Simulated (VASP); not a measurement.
Computed with HSE06 screened hybrid, VASP's PBE PAW potentials (set 64) (plane waves; VASP 6.6.1).

VASP ran on this input.

INCAR:
```
SYSTEM = Mg atom
PREC = Normal
ENCUT = 520
EDIFF = 1E-6
NELM = 200
ALGO = All
LREAL = .FALSE.
LASPH = .TRUE.
ISMEAR = 0
SIGMA = 0.01
GGA = PE
HFSCREEN = 0.2
AEXX = 0.25
LHFCALC = .TRUE.
PRECFOCK = Fast
ISYM = 0
ISPIN = 2
MAGMOM = 0
LORBIT = 10
LWAVE = .FALSE.
LCHARG = .FALSE.
NUPDOWN = 0
```

### POSCAR
```
Mg atom
1
   12.0000000000     0.0000000000     0.0000000000
    0.0000000000    12.5000000000     0.0000000000
    0.0000000000     0.0000000000    13.0000000000
Mg
1
Direct
  0.0000000000   0.0000000000   0.0000000000
```

**KPOINTS**
```
Automatic mesh
0
Gamma
1 1 1
0 0 0
```

POTCAR, in this order: Mg (PBE.64 set). Program: vasp_gam. Read from the step before: WAVECAR.

The resulting files:

File OUTCAR:
```
 ion  position               nearest neighbor table
   1  0.000  0.000  0.000-
 Subroutine IBZKPT returns following result:
 Found      1 irreducible k-points:

 Following reciprocal coordinates:
            Coordinates               Weight
  0.000000  0.000000  0.000000      1.000000
 Subroutine IBZKPT_HF returns following result:
   k-points           NKPTS =      1   k-points in BZ     NKDIM =      1   number of bands    NBANDS=      5
   number of dos      NEDOS =    301   number of ions     NIONS =      1
   total plane-waves  NPLWV = 392000
   dimension x,y,z NGX =    70 NGY =   70 NGZ =   80
   dimension x,y,z NGXF=   140 NGYF=  140 NGZF=  160
   ions per type =               1
   PREC   = normal    normal or accurate (medium, high low for compatibility)
   ISTART =      1    job   : 0-new  1-cont  2-samecut
   ICHARG =      0    charge: 1-file 2-atom 10-const
   ISPIN  =      2    spin polarized calculation?
   LNONCOLLINEAR =      F non collinear calculations
   LSORBIT =      F    spin-orbit coupling
   INIWAV =      1    electr: 0-lowe 1-rand  2-diag
   ENCUT  =  520.0 eV  38.22 Ry    6.18 a.u.  22.31 23.24 24.17*2*pi/ulx,y,z
   NELM   =    200;   NELMIN=  2; NELMDL=  0     # of ELM steps
   EDIFF  = 0.1E-05   stopping-criterion for ELM
   LREAL  =      F    real-space projection
   NLSPLINE    = F    spline interpolate recip. space projectors
   LMAXMIX     =    2 max onsite mixed and CHGCAR
   VOSKOWN=      0    Vosko Wilk Nusair interpolation
   EDIFFG = 0.1E-04   stopping-criterion for IOM
   NSW    =      0    number of steps for IOM
   NBLOCK =      1;   KBLOCK =      1    inner block; outer block
   IBRION =     -1    ionic relax: 0-MD 1-quasi-New 2-CG
   NFREE  =      0    steps in history (QN), initial steepest desc. (CG)
   ISIF   =      0    stress and relaxation
   ISYM   =      0    0-nonsym 1-usesym 2-fastsym
   TEIN   =    0.0    initial temperature
   TEBEG  =    0.0;   TEEND  =   0.0 temperature during run
   SMASS  =  -3.00    Nose mass-parameter (am)
   PSTRESS=    0.0 pullay stress
   NELECT =       2.0000    total number of electrons
   EFERMI =   0.00;   METHOD = LEGACY
   ISMEAR =     0;   SIGMA  =   0.01  broadening in eV -4-tet -1-fermi 0-gaus
   IALGO  =     58    algorithm
   LDIAG  =      T    sub-space diagonalisation (order eigenvalues)
   IMIX   =      4    mixing-type and parameters
     AMIX     =   0.40;   BMIX     =  1.00
     AMIX_MAG =   1.60;   BMIX_MAG =  1.00
     AMIN     =   0.10
   GGA     = PE    functional components
   VOSKOWN =     0    Vosko Wilk Nusair interpolation
   LHFCALC =     T    Hartree Fock is set to
   NKREDX  =     1    reduce k-point grid by
   AEXX    =    0.2500 exact exchange contribution
   HFSCREEN=    0.2000 screening length (either q_TF or 0.3 A-1)
   HFRCUT  =    0.0000 spherical cutoff for potential kernel
   AGGAX   =    0.7500 GGA exchange part
   ALDAC   =    1.0000 LDA correlation
   AGGAC   =    1.0000 GGA correlation
  energy-cutoff  :      520.00
  volume of cell :     1950.00
      direct lattice vectors                 reciprocal lattice vectors
    12.000000000  0.000000000  0.000000000     0.083333333  0.000000000  0.000000000
     0.000000000 12.500000000  0.000000000     0.000000000  0.080000000  0.000000000
     0.000000000  0.000000000 13.000000000     0.000000000  0.000000000  0.076923077
 k-point     1 :   0.0000 0.0000 0.0000  plane waves:   26244
 maximum number of plane-waves:     26244
```

OSZICAR:
```
       N       E                     dE             d eps       ncg     rms           ort
SDA:   1    -0.932102665696E-02   -0.93210E-02    0.00000E+00     5   0.158E-01   0.000E+00
CGA:   2    -0.147937206579E-01   -0.54727E-02   -0.54655E-02     5   0.231E-02   0.458E-04
CGA:   3    -0.161049782729E-01   -0.13113E-02   -0.13184E-02     5   0.153E-03  -0.192E-04
CGA:   4    -0.161499412216E-01   -0.44963E-04   -0.45031E-04     5   0.978E-05  -0.144E-05
CGA:   5    -0.161531301817E-01   -0.31890E-05   -0.31851E-05     5   0.118E-05   0.530E-07
CGA:   6    -0.161534511354E-01   -0.32095E-06   -0.32052E-06     5   0.103E-06   0.583E-07
   1 F= -.16153451E-01 E0= -.16153451E-01  d E =-.959124E-18  mag=    -0.0000
```

OUTCAR:
```
------------------------ aborting loop because EDIFF is reached ----------------------------------------
  volume of cell :     1950.00
      direct lattice vectors                 reciprocal lattice vectors
    12.000000000  0.000000000  0.000000000     0.083333333  0.000000000  0.000000000
     0.000000000 12.500000000  0.000000000     0.000000000  0.080000000  0.000000000
     0.000000000  0.000000000 13.000000000     0.000000000  0.000000000  0.076923077
 POSITION                                       TOTAL-FORCE (eV/Angst)
 -----------------------------------------------------------------------------------
      0.00000      0.00000      0.00000         0.000012      0.000011      0.000004
 -----------------------------------------------------------------------------------
    total drift:                                0.000012      0.000011      0.000004
  FREE ENERGIE OF THE ION-ELECTRON SYSTEM (eV)
  ---------------------------------------------------
  free  energy   TOTEN  =        -0.0161534511 eV

  energy  without entropy=       -0.0161534511  energy(sigma->0) =       -0.01615345

  exchange ACFDT corr.  =         0.00000000  see jH, gK, PRB 81, 115126

 total charge

# of ion       s       p       d       tot
------------------------------------------
    1        0.368   0.000   0.000   0.368

 magnetization (x)

# of ion       s       p       d       tot
------------------------------------------
    1       -0.000   0.000   0.000  -0.000
```
(Selected blocks of OUTCAR.)

### OUTCAR
```
 val. band max:       -4.9788818060   @ k =   0.0000   0.0000   0.0000

 cond. band min:      -1.0237754166   @ k =   0.0000   0.0000   0.0000


 Fermi energy:        -4.9095437909

 spin component 1

 k-point     1 :       0.0000    0.0000    0.0000
  band No.  band energies     occupation
      1      -4.9789      1.00000
      2      -1.0238      0.00000
      3      -1.0186      0.00000
      4      -1.0116      0.00000
      5      -0.1715      0.00000

 Fermi energy:        -4.9095437909

 spin component 2

 k-point     1 :       0.0000    0.0000    0.0000
  band No.  band energies     occupation
      1      -4.9789      1.00000
      2      -1.0238      0.00000
      3      -1.0186      0.00000
      4      -1.0116      0.00000
      5      -0.1715      0.00000
```

The atom is in its closed-shell 3s² singlet ground state.

The cell is a free atom in a box.
